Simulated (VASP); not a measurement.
Method: PBE GGA, VASP's PBE PAW potentials (set 64) (plane waves; VASP 6.6.1).

VASP input:

File POSCAR:
```
Al, (111) planes slid
1
    2.8637820000     0.0000000000     0.0000000000
   -1.4318910000     2.4801080000     0.0000000000
   -0.8949320000    -0.5166890000    21.0444170000
Al
9
Direct
  0.0000420000   0.0000210000   0.0001000000
  0.7130050000   0.3565020000   0.1112110000
  0.4259680000   0.7129840000   0.2223220000
  1.1389310000   1.0694650000   0.3334330000
  0.8518940000   0.4259470000   0.4445440000
  0.5648560000   0.7824280000   0.5556560000
  1.2778190000   1.1389100000   0.6667670000
  0.9907820000   0.4953910000   0.7778780000
  0.7037450000   0.8518730000   0.8889890000
```

KPOINTS:
```
Automatic mesh
0
Gamma
14 14 2
0 0 0
```

INCAR:
```
! general
SYSTEM  = Al, (111) planes slid
PREC    = Normal
ENCUT   = 400
LREAL   = Auto
LASPH   = .TRUE.
SYMPREC = 1E-4

! electronic loop
EDIFF   = 1E-5
NELM    = 100   ! most electronic steps
NELMIN  = 4
ALGO    = Normal

! smearing
ISMEAR  = 1   ! Methfessel-Paxton
SIGMA   = 0.1

! functional
GGA     = PE

! ions
IBRION  = 2
NSW     = 0   ! most ionic steps
ISIF    = 2   ! forces and stress, cell fixed
EDIFFG  = -0.03   ! ionic stop

! output
LWAVE   = .TRUE.
LCHARG  = .FALSE.
```

POTCAR, in this order: Al (PBE.64 set). Program: vasp_std.

**Question.** What will the output report for the number of irreducible k-points (NKPTS), largest plane-wave count, number of space-group operations, FFT grid (NGX, NGY, NGZ)?

**Answer.** 
```
Property                                       Result
--------------------------------------  -------------
number of irreducible k-points (NKPTS)            114
largest plane-wave count                         2743
number of space-group operations                    4
FFT grid (NGX, NGY, NGZ)                14 × 14 × 108
```

The cell is a supercell, built from Al (fcc). VASP warned that the highest band is occupied, so more bands are needed.
